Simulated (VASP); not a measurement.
All values below come from PBE GGA, VASP's PBE PAW potentials (set 64) (plane waves; VASP).

VASP input:

### KPOINTS
```
Automatic
0
Gamma
  3 3 3
```

INCAR:
```
! general
SYSTEM  =  BeO
PREC    =  Accurate
ENCUT   =  240
LREAL   =  .False.
LASPH   =  .True.

! electronic loop
EDIFF   =  1E-6
NELM    =  100
ALGO    =  Normal

! smearing
ISMEAR  =  0
SIGMA   =  0.01

! functional
GGA     =  PE

! ions
ISIF    =  2

! output
LWAVE   =  .False.
LCHARG  =  .False.
```

POSCAR:
```
BeO
1
    2.6942800000     0.0000000000     0.0000000000
   -1.3471400000     2.3333150000     0.0000000000
    0.0000000000     0.0000000000     4.3760200000
Be O
2 2
Direct
  0.3306250000   0.6657250000  -0.0064530000
  0.6766870000   0.3464000000   0.5004210000
  0.3242790000   0.6611880000   0.3779190000
  0.6684100000   0.3266870000   0.8831140000
```

POTCAR, in this order: Be O (PBE.64 set). Program: vasp_std.

This cut-off is far too low for oxygen's PAW potential (the base run uses 400 eV): the pressure is almost wholly Pulay error, not a real strain of the cell, and would pull relaxed volumes low. The energy and forces aren't converged in it either. Gaps are read on the run's mesh, which can miss a band edge.

### Question
What does the run give for the energy per atom (σ→0), pressure, largest force, band gap (on the k-mesh)?

### Answer

```
Item                               Result
------------------------  ---------------
energy per atom (σ→0)      -7.376 eV/atom
band gap (on the k-mesh)          7.33 eV
pressure                      -123.57 GPa
largest force             0.01307 Ha/bohr
```

File OSZICAR:
```
...
DAV:   6    -0.296434935044E+02    0.84134E+00   -0.13920E+00   416   0.958E+00    0.451E+00
DAV:   7    -0.295192091095E+02    0.12428E+00   -0.11854E-01   420   0.287E+00    0.197E+00
DAV:   8    -0.295051372446E+02    0.14072E-01   -0.13732E-02   372   0.120E+00    0.119E-01
DAV:   9    -0.295055652597E+02   -0.42802E-03   -0.18747E-03   436   0.362E-01    0.662E-02
DAV:  10    -0.295056567479E+02   -0.91488E-04   -0.33582E-04   364   0.167E-01    0.446E-03
DAV:  11    -0.295056584338E+02   -0.16859E-05   -0.77646E-06   440   0.258E-02    0.254E-03
DAV:  12    -0.295056587086E+02   -0.27488E-06   -0.68360E-07   292   0.776E-03
   1 F= -.29505659E+02 E0= -.29505659E+02  d E =-.472309E-46
```

The structure comes from a computed database's BeO entry; how it stands against other phases isn't given here. The cell was not relaxed at this level, atoms are displaced from their ideal sites. The k-mesh is coarse (spacing up to 0.90 per Å, 2π included), so the numbers may not be converged in it. The run is one of a series of settings (ENCUT = 240, KPOINTS 3×3×3 Γ-centred mesh against the base run), some of them coarse on purpose.
